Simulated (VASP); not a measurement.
Here is a VASP 6.6.1 calculation.

POSCAR

```
WSeS
1.0
    3.1892736495      0.0000000000      0.0000000000
   -1.5946368248      2.7619920022      0.0000000000
    0.0000000000      0.0000000000     21.3211447300
  W               S               Se
     1     1     1
Direct
     0.0000000000000000    0.0000000000000000    0.5027403930662923
     0.3333333300000021    0.6666666699999979    0.5743867644279368
     0.3333333300000021    0.6666666699999979    0.4228728425057639
```

INCAR.step1

```
SYSTEM = WSeS
  PREC = Accurate
  ENCUT = 600
  EDIFF = 1E-8
  ISMEAR = 0
  SIGMA = 0.03
  LREAL = .FALSE.
  LASPH = .TRUE.
  NELM = 80
  ALGO = Fast
  ISIF = 2
  LWAVE = .FALSE.
  LCHARG = .FALSE.
  GGA = CA
  LATTICE_CONSTRAINTS = .TRUE. .TRUE. .FALSE.
  IBRION = 2
  NSW = 40
  EDIFFG = -0.002
```

INCAR.step2

```
SYSTEM = WSeS
  PREC = Accurate
  ENCUT = 600
  EDIFF = 1E-8
  ISMEAR = 0
  SIGMA = 0.03
  LREAL = .FALSE.
  LASPH = .TRUE.
  NELM = 80
  ALGO = Fast
  ISIF = 2
  LWAVE = .FALSE.
  LCHARG = .FALSE.
  GGA = CA
  LATTICE_CONSTRAINTS = .TRUE. .TRUE. .FALSE.
  IBRION = 6
  NFREE = 2
  POTIM = 0.015
  NSW = 1
```

KPOINTS

```
regular mesh
0
G
  12 12 1
  0 0 0
```

Potentials or basis: VASP PAW LDA potentials, release 64 (W_sv, S, Se).

Run with:

```sh
$ cat potpaw_LDA.64/W_sv/POTCAR potpaw_LDA.64/S/POTCAR potpaw_LDA.64/Se/POTCAR > POTCAR
$ cp INCAR.step1 INCAR
$ mpirun -np 1 vasp_std > vasp.out
$ cp CONTCAR POSCAR
$ cp INCAR.step2 INCAR
$ mpirun -np 1 vasp_std > vasp.out
```

Question: What does it give for the highest phonon frequency at Γ, LO-TO splitting left out?

Answer: 423 cm⁻¹.

Phonon frequencies in cm⁻¹ (negative: imaginary):
```csv
q point,frequencies
"(0.000, 0.000, 0.000)",0 0 0 205 205 284 335 335 423
```

The run has no spin-orbit coupling, so splittings on W are missing.

Run time: the LDA phonon run behind this needed 21 min on one MPI rank of Intel Xeon 6975P-C (Granite Rapids). The host was shared with other jobs.
